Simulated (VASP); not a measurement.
# ZrPbO3 (Pm-3m) in VASP: single point with LDA

Aim: the single point of ZrPbO3 with LDA.

All numbers are computed with VASP 6.6.1; they aren't measurements. Logs are shortened: lines on timing, memory, paths and dates and some standing lists are left out, and cuts for length are marked.

## Step 1: The cell of the first run

Symmetry: Pm-3m, No. 221, cubic system. The conventional cell has a = 4.108 Å, b = 4.108 Å, c = 4.108 Å, α = 90.00°, β = 90.00°, γ = 90.00°. Within 3.8 Å of Pb (site symmetry m-3m) lie 12 O at 2.91 Å and 8 Zr at 3.56 Å. Zr (site symmetry m-3m) has 6 O at 2.05 Å within 2.7 Å. O (site symmetry 4/mmm) has 2 Zr at 2.05 Å within 2.7 Å.

## Step 2: Single point, LDA

The input, INCAR:

```
  PREC = Accurate
  ENCUT = 600
  EDIFF = 1E-6
  ISMEAR = 0
  SIGMA = 0.02
  LREAL = F
  LASPH = T
  NELM = 120
  ALGO = Normal
  ISIF = 2
  LWAVE = F
  LCHARG = F
  NBANDS = 30
  GGA_COMPAT = F
```

The input, KPOINTS:

```
Automatic mesh
0
Gamma
  8 8 8
```

The input, POSCAR:

```
ZrPbO3
1.0
    4.1084336166      0.0000000000      0.0000000000
    0.0000000000      4.1084336166      0.0000000000
    0.0000000000      0.0000000000      4.1084336166
Pb Zr O
1 1 3
Direct
    0.0000000000      0.0000000000      0.0000000000
    0.5000000000      0.5000000000      0.5000000000
    0.5000000000      0.5000000000      0.0000000000
    0.0000000000      0.5000000000      0.5000000000
    0.5000000000      0.0000000000      0.5000000000
```

Potentials or basis: VASP PAW LDA potentials, release 64 (Pb_d, Zr_sv, O).

Launch:

```console
$ cat potpaw_LDA.64/Pb_d/POTCAR potpaw_LDA.64/Zr_sv/POTCAR potpaw_LDA.64/O/POTCAR > POTCAR
$ mpirun -np 1 vasp_std > vasp.out
```

OUTCAR:

```text
PREC = Accurate
   ENCUT = 600
   EDIFF = 1E-6
   ISMEAR = 0
   LREAL = F
   LASPH = T
   NELM = 120
   ISIF = 2

 ion  position               nearest neighbor table
   1  0.000  0.000  0.000-   3 2.91   4 2.91   5 2.91   4 2.91   5 2.91   3 2.91   4 2.91   4 2.91
                             3 2.91   5 2.91   5 2.91   3 2.91   2 3.56   2 3.56   2 3.56   2 3.56
   2  0.500  0.500  0.500-   3 2.05   4 2.05   5 2.05   3 2.05   5 2.05   4 2.05   1 3.56   1 3.56
                             1 3.56   1 3.56   1 3.56   1 3.56   1 3.56   1 3.56
   3  0.500  0.500  0.000-   2 2.05   2 2.05   1 2.91   1 2.91   1 2.91   1 2.91
   4  0.000  0.500  0.500-   2 2.05   2 2.05   1 2.91   1 2.91   1 2.91   1 2.91
   5  0.500  0.000  0.500-   2 2.05   2 2.05   1 2.91   1 2.91   1 2.91   1 2.91

  LATTYP: Found a simple cubic cell.
 ALAT       =     4.1084336166

  Lattice vectors:

 A1 = (   4.1084336166,   0.0000000000,   0.0000000000)
 A2 = (   0.0000000000,   4.1084336166,   0.0000000000)
 A3 = (   0.0000000000,   0.0000000000,   4.1084336166)

Analysis of symmetry for initial positions (statically):
=====================================================================
 Subroutine PRICEL returns:
 Original cell was already a primitive cell.

 Routine SETGRP: Setting up the symmetry group for a
 simple cubic supercell.

 Subroutine GETGRP returns: Found 48 space group operations
 (whereof 48 operations were pure point group operations)
 out of a pool of 48 trial point group operations.

The static configuration has the point symmetry O_h .

Analysis of symmetry for dynamics (positions and initial velocities):
=====================================================================
 Subroutine PRICEL returns:
 Original cell was already a primitive cell.

 Routine SETGRP: Setting up the symmetry group for a
 simple cubic supercell.

 Subroutine GETGRP returns: Found 48 space group operations
 (whereof 48 operations were pure point group operations)
 out of a pool of 48 trial point group operations.

The dynamic configuration has the point symmetry O_h .

 Subroutine INISYM returns: Found 48 space group operations
 (whereof 48 operations are pure point group operations),
 and found     1 'primitive' translations

----------------------------------------------------------------------------------------

                                     Primitive cell

  volume of cell :      69.3472

  direct lattice vectors                    reciprocal lattice vectors
     4.108433617  0.000000000  0.000000000     0.243401767  0.000000000  0.000000000
     0.000000000  4.108433617  0.000000000     0.000000000  0.243401767  0.000000000
     0.000000000  0.000000000  4.108433617     0.000000000  0.000000000  0.243401767

  length of vectors
     4.108433617  4.108433617  4.108433617     0.243401767  0.243401767  0.243401767

  position of ions in fractional coordinates (direct lattice)
     0.000000000  0.000000000  0.000000000
     0.500000000  0.500000000  0.500000000
     0.500000000  0.500000000  0.000000000
     0.000000000  0.500000000  0.500000000
     0.500000000  0.000000000  0.500000000

  ion indices of the primitive-cell ions
   primitive index   ion index
                 1           1
                 2           2
                 3           3
                 4           4
                 5           5

----------------------------------------------------------------------------------------

 KPOINTS: Automatic mesh

Automatic generation of k-mesh.
 Grid dimensions read from file:
 generate k-points for:    8    8    8

 Generating k-lattice:

  Cartesian coordinates                     Fractional coordinates (reciprocal lattice)
     0.030425221  0.000000000  0.000000000     0.125000000  0.000000000  0.000000000
     0.000000000  0.030425221  0.000000000     0.000000000  0.125000000  0.000000000
     0.000000000  0.000000000  0.030425221     0.000000000  0.000000000  0.125000000

  Length of vectors
     0.030425221  0.030425221  0.030425221

  Shift w.r.t. Gamma in fractional coordinates (k-lattice)
     0.000000000  0.000000000  0.000000000

 Subroutine IBZKPT returns following result:
 ===========================================

 Found     35 irreducible k-points:

 Following reciprocal coordinates:
            Coordinates               Weight
  0.000000  0.000000  0.000000      1.000000
  0.125000  0.000000  0.000000      6.000000
  0.250000  0.000000  0.000000      6.000000
  0.375000  0.000000  0.000000      6.000000
  0.500000  0.000000  0.000000      3.000000
  0.125000  0.125000  0.000000     12.000000
[... 16 lines left out ...]
  0.375000  0.375000  0.125000     24.000000
  0.500000  0.375000  0.125000     24.000000
 [... further k-points ...]
   k-points           NKPTS =     35   k-points in BZ     NKDIM =     35   number of bands    NBANDS=     30
   number of dos      NEDOS =    301   number of ions     NIONS =      5
   total plane-waves  NPLWV =  46656
   dimension x,y,z NGX =    36 NGY =   36 NGZ =   36
   dimension x,y,z NGXF=    72 NGYF=   72 NGZF=   72
   ions per type =               1   1   3
   NGX,Y,Z   is equivalent  to a cutoff of  14.57, 14.57, 14.57 a.u.
   NGXF,Y,Z  is equivalent  to a cutoff of  29.13, 29.13, 29.13 a.u.
 SYSTEM =  unknown system
   PREC   = accura    normal or accurate (medium, high low for compatibility)
   ISTART =      0    job   : 0-new  1-cont  2-samecut
   ICHARG =      2    charge: 1-file 2-atom 10-const
   ISPIN  =      1    spin polarized calculation?
   LNONCOLLINEAR =      F non collinear calculations
   LSORBIT =      F    spin-orbit coupling
   LASPH  =      T    aspherical Exc in radial PAW
   ENCUT  =  600.0 eV  44.10 Ry    6.64 a.u.   8.21  8.21  8.21*2*pi/ulx,y,z
   NELM   =    120;   NELMIN=  2; NELMDL= -5     # of ELM steps
   EDIFF  = 0.1E-05   stopping-criterion for ELM
   LREAL  =      F    real-space projection
[... 7 lines left out ...]
   TEBEG  =    0.0;   TEEND  =   0.0 temperature during run
   PSTRESS=    0.0 pullay stress
   NELECT =      44.0000    total number of electrons
   NUPDOWN=      -1.0000    fix difference up-down
   EMIN   =  10.00;   EMAX   =-10.00  energy-range for DOS
   EFERMI =   0.00;   METHOD = LEGACY
   ISMEAR =     0;   SIGMA  =   0.02  broadening in eV -4-tet -1-fermi 0-gaus
   EFERMI_NEDOS =   21; number of points for ismear=-14 and -15
   IALGO  =     38    algorithm
   IMIX   =      4    mixing-type and parameters
     AMIX     =   0.40;   BMIX     =  1.00
     AMIX_MAG =   1.60;   BMIX_MAG =  1.00
  volume/ion in A,a.u.               =      13.87        93.60
  Fermi-wavevector in a.u.,A,eV,Ry     =   1.406747  2.658367 26.925089  1.978938
  Thomas-Fermi vector in A             =   2.529076
   LORBIT       =      0    0 simple, 1 ext, 2 COOP (PROOUT), +10 PAW based schemes
   GGA     = CA    functional components
   LHFCALC =     F    Hartree Fock is set to
   AEXX    =    0.0000 exact exchange contribution
   IVDW    =     0    specifies the selected vdW correction
   LEPSILON=     F    determine dielectric tensor
   LRPA    =     F    only Hartree local field effects (RPA)
 non-spin polarized calculation
 Gauss-broadening in eV      SIGMA  =   0.02
  energy-cutoff  :      600.00
  volume of cell :       69.35
 maximum number of plane-waves:      2360
 NGX is ok and might be reduce to    36
   NGX = 17   NGY = 17   NGZ = 17

 number of electron      43.9999989 magnetization

 Free energy of the ion-electron system (eV)
  ---------------------------------------------------
  ext. energy  EPLUGINS =         0.00000000
  ---------------------------------------------------
  free energy    TOTEN  =       -43.16734485 eV

  energy without entropy =      -43.16734485  energy(sigma->0) =      -43.16734485

 E-fermi :   5.6335     XC(G=0): -11.6210

 val. band max:        5.5293999264   @ k =   0.5000   0.0000   0.0000
 cond. band min:       7.8710045610   @ k =   0.5000   0.0000   0.0000
 fundamental gap:      2.3416046346
 Fermi energy:         5.6334928557

 k-point     1 :       0.0000    0.0000    0.0000
  band No.  band energies     occupation
      1     -40.8993      2.00000
      2     -19.3083      2.00000
      3     -19.3083      2.00000
      4     -19.3083      2.00000
      5     -11.1103      2.00000
      6     -10.7039      2.00000
[... 22 lines left out ...]
     29      13.4367      0.00000
     30      13.4367      0.00000

 k-point     2 :       0.1250    0.0000    0.0000
  band No.  band energies     occupation
      1     -40.8986      2.00000
      2     -19.3597      2.00000
      3     -19.3071      2.00000
      4     -19.3071      2.00000
      5     -11.0334      2.00000
      6     -10.6771      2.00000
[... 22 lines left out ...]
     29      13.4688      0.00000
     30      14.0175      0.00000

 k-point     3 :       0.2500    0.0000    0.0000
  band No.  band energies     occupation
      1     -40.8969      2.00000
      2     -19.4788      2.00000
      3     -19.3042      2.00000
      4     -19.3042      2.00000
      5     -10.9087      2.00000
      6     -10.6029      2.00000
[... 22 lines left out ...]
     29      13.5271      0.00000
     30      15.1090      0.00000

 k-point     4 :       0.3750    0.0000    0.0000
  band No.  band energies     occupation
      1     -40.8952      2.00000
      2     -19.5919      2.00000
      3     -19.3013      2.00000
      4     -19.3013      2.00000
      5     -10.8215      2.00000
      6     -10.5036      2.00000
[... 616 lines left out ...]
     29      14.9433      0.00000
     30      17.1712      0.00000

 k-point    23 :       0.3750    0.3750    0.1250
  band No.  band energies     occupation
      1     -40.8905      2.00000
      2     -19.5802      2.00000
      3     -19.5785      2.00000
      4     -19.3439      2.00000
      5     -10.7238      2.00000
      6     -10.1453      2.00000
[... 22 lines left out ...]
     29      15.0992      0.00000
     30      17.7577      0.00000

 k-point    24 :       0.5000    0.3750    0.1250
  band No.  band energies     occupation
      1     -40.8898      2.00000
      2     -19.6240      2.00000
      3     -19.5775      2.00000
      4     -19.3425      2.00000
      5     -10.7476      2.00000
      6     -10.1432      2.00000
[... 22 lines left out ...]
     29      15.0839      0.00000
     30      17.6844      0.00000

 [... further k-points ...]

------------------------ aborting loop because EDIFF is reached ----------------------------------------

  FORCE on cell =-STRESS in cart. coord.  units (eV):
  Direction    XX          YY          ZZ          XY          YZ          ZX
  --------------------------------------------------------------------------------------
  -------------------------------------------------------------------------------------
  Total        0.1724327      0.1724327      0.1724327      0.0000000     -0.0000000      0.0000000
  in kB        3.9838363      3.9838363      3.9838363      0.0000000     -0.0000000      0.0000000
  external PRESSURE =       3.9838363 kB  Pullay stress =       0.0000000 kB

 VOLUME and BASIS-vectors are now :
 -----------------------------------------------------------------------------
  energy-cutoff  :      600.00
  volume of cell :       69.35
      direct lattice vectors                 reciprocal lattice vectors
     4.108433617  0.000000000  0.000000000     0.243401767  0.000000000  0.000000000
     0.000000000  4.108433617  0.000000000     0.000000000  0.243401767  0.000000000
     0.000000000  0.000000000  4.108433617     0.000000000  0.000000000  0.243401767

 POSITION                                       TOTAL-FORCE (eV/Angst)
 -----------------------------------------------------------------------------------
      0.00000      0.00000      0.00000         0.000000      0.000000      0.000000
      2.05422      2.05422      2.05422         0.000000      0.000000      0.000000
      2.05422      2.05422      0.00000         0.000000      0.000000      0.000000
      0.00000      2.05422      2.05422         0.000000      0.000000      0.000000
      2.05422      0.00000      2.05422         0.000000      0.000000      0.000000
 -----------------------------------------------------------------------------------
    total drift:                                0.000000      0.000000      0.000000

  FREE ENERGIE OF THE ION-ELECTRON SYSTEM (eV)
  ---------------------------------------------------
  free  energy   TOTEN  =       -43.1673448458 eV

  energy  without entropy=      -43.1673448458  energy(sigma->0) =      -43.16734485
```

Wall time 65 s (1 thread of Intel Xeon (Emerald Rapids), shared host); peak memory 0.23 GiB.

Results:

| Property | Result |
| --- | --- |
| Free energy | -43.1673 eV |
| Pressure | 0.4 GPa |
| Band gap on the k mesh | 2.34 eV |

Caveat: spin-orbit coupling is left out, which moves the levels of the heavy elements. A k mesh can miss the band edges.
